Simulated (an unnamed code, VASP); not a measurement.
Two plane-wave programs on CdAs2C

```
Cd C As
1.0
     3.03472    0.00000    0.00000
    -1.51736    2.62815    0.00000
     0.00000    0.00000    9.24790
Cd C As
1 1 2
Direct
  0.33333 0.66667 0.08367
  0.66667 0.33333 0.51752
  0.33333 0.66667 0.41769
  0.66667 0.33333 0.73112
```

The cell was built by a generator and needn't be a form met in nature.

Alike in both runs: task single point; functional HSE06; k mesh 6 × 6 × 2; occupations fermi-dirac, width 0.02 eV; no spin polarisation.

|  | VASP | unnamed code |
| --- | --- | --- |
| version | VASP 6.6.1 | unnamed code |
| potentials or method | VASP PAW PBE potentials, release 64 (Cd, C, As) | plane waves, PAW |
| plane-wave cutoff (eV) | 520 | 420 |
| valence electrons in the cell | 26 | 54 |

|  | VASP | unnamed code | unnamed code less VASP |
| --- | --- | --- | --- |
| pressure (GPa) | 0.0 | -0.1 | -0.09 |
| largest component of the traceless stress (GPa) | 0.33 | 0.46 | +0.123 |
| rms of the force components (eV/Å) | 0.075 | 0.093 | +0.0177 |

Atom by atom the forces differ by 0.020 eV/Å (rms over components). The two sets of potentials don't hold the same shells in valence. The unnamed code warned: «filled_band_counts_differ_across_k_points».

Caveats: the k mesh is coarse (spacing up to 0.40 Å⁻¹), so the values aren't converged, least of all with exact exchange; the PAW data sets were made with another functional, which shifts forces and pressure a little (VASP).

Cost of the runs:

- unnamed code: 52 s of wall time on 4 threads (processor not recorded), started by `dft run input.yaml --threads 4 --pin off --max-ram 3686MiB --backend cpu --events-out ev --progress --plain --runs-dir out`.

Each time is that of a single run on a host shared with other jobs, which can slow it. A time includes anything else that the run computed. The unnamed code was a development build. These times show the scale of the cost.
